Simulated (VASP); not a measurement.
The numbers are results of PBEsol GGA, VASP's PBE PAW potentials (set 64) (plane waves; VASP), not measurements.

A VASP calculation is set up with these files.

INCAR:
```
# general
SYSTEM  = Yb
PREC    = Accurate
ENCUT   = 400   # plane-wave cut-off (eV)
LREAL   = .False.   # projection in real space or not
LASPH   = .True.   # aspherical one-centre terms

# electronic loop
EDIFF   = 1E-6   # SCF stop (eV)
NELM    = 100   # most electronic steps
ALGO    = Normal   # blocked Davidson
LMAXMIX = 6

# smearing
ISMEAR  = 1   # Methfessel-Paxton
SIGMA   = 0.1   # width (eV)

# functional
GGA     = PS   # PBEsol

# ions
IBRION  = 2   # conjugate gradients
NSW     = 60
ISIF    = 3   # ions, shape and volume
EDIFFG  = -0.01   # ionic stop

# output
LWAVE   = .False.
LCHARG  = .False.
```

File POSCAR:
```
Yb
1
   -0.0000000000     2.6404427458     2.6404427458
    2.6404427458    -0.0000000000     2.6404427458
    2.6404427458     2.6404427458    -0.0000000000
Yb
1
Direct
  0.0000000000   1.0000000000   0.0000000000
```

**KPOINTS**
```
Automatic mesh
0
Gamma
11 11 11
0 0 0
```

POTCAR, in this order: Yb_2 (PBE.64 set). Program: vasp_std.

The resulting files:

**OSZICAR**
```
       N       E                     dE             d eps       ncg     rms          rms(c)
DAV:   1     0.196270480177E+01    0.19627E+01   -0.39219E+03   936   0.724E+02
DAV:   2    -0.171879124466E+01   -0.36815E+01   -0.36388E+01  1088   0.452E+01
DAV:   3    -0.173964185483E+01   -0.20851E-01   -0.20849E-01  1272   0.396E+00
DAV:   4    -0.173969961081E+01   -0.57756E-04   -0.57756E-04  1272   0.159E-01
DAV:   5    -0.173969962440E+01   -0.13589E-07   -0.13609E-07  1152   0.260E-03    0.824E+00
DAV:   6    -0.174784636472E+01   -0.81467E-02   -0.88450E-04  1112   0.278E-01    0.494E+00
DAV:   7    -0.175267246788E+01   -0.48261E-02   -0.21415E-03  1096   0.434E-01    0.383E-02
DAV:   8    -0.175265244516E+01    0.20023E-04   -0.45776E-05  1040   0.672E-02    0.175E-02
DAV:   9    -0.175265135268E+01    0.10925E-05   -0.70889E-06  1224   0.246E-02    0.310E-03
DAV:  10    -0.175265080642E+01    0.54626E-06   -0.15864E-06   928   0.101E-02
   1 F= -.17526508E+01 E0= -.17529798E+01  d E =-.175265E+01
```

File OUTCAR:
```
------------------------ aborting loop because EDIFF is reached ----------------------------------------
  FORCE on cell =-STRESS in cart. coord.  units (eV):
  Direction    XX          YY          ZZ          XY          YZ          ZX
  --------------------------------------------------------------------------------------
  Total       -0.0084203     -0.0084203     -0.0084203     -0.0000000      0.0000000     -0.0000000
  in kB       -0.3664194     -0.3664194     -0.3664194     -0.0000000      0.0000000     -0.0000000
  external PRESSURE =      -0.3664194 kB  Pullay stress =       0.0000000 kB
  volume of cell :       36.82
      direct lattice vectors                 reciprocal lattice vectors
     0.000000000  2.640442746  2.640442746    -0.189362182  0.189362182  0.189362182
     2.640442746  0.000000000  2.640442746     0.189362182 -0.189362182  0.189362182
     2.640442746  2.640442746  0.000000000     0.189362182  0.189362182 -0.189362182
 POSITION                                       TOTAL-FORCE (eV/Angst)
 -----------------------------------------------------------------------------------
      0.00000      0.00000      0.00000        -0.000000      0.000000     -0.000000
 -----------------------------------------------------------------------------------
    total drift:                               -0.000000      0.000000      0.000000
  FREE ENERGIE OF THE ION-ELECTRON SYSTEM (eV)
  ---------------------------------------------------
  free  energy   TOTEN  =        -1.7526508064 eV

  energy  without entropy=       -1.7536379343  energy(sigma->0) =       -1.75297985

 reached required accuracy - stopping structural energy minimisation
```
(Selected blocks of OUTCAR.)

The 4f electrons are frozen in the core of the lanthanide potential, so the 4f levels are missing from the bands. Yb is treated as divalent here, with a full 4f shell that carries no moment.

The compound is Yb in the fcc structure. It was relaxed first, which changed the volume by -11 %. The start is the result of an earlier pass.
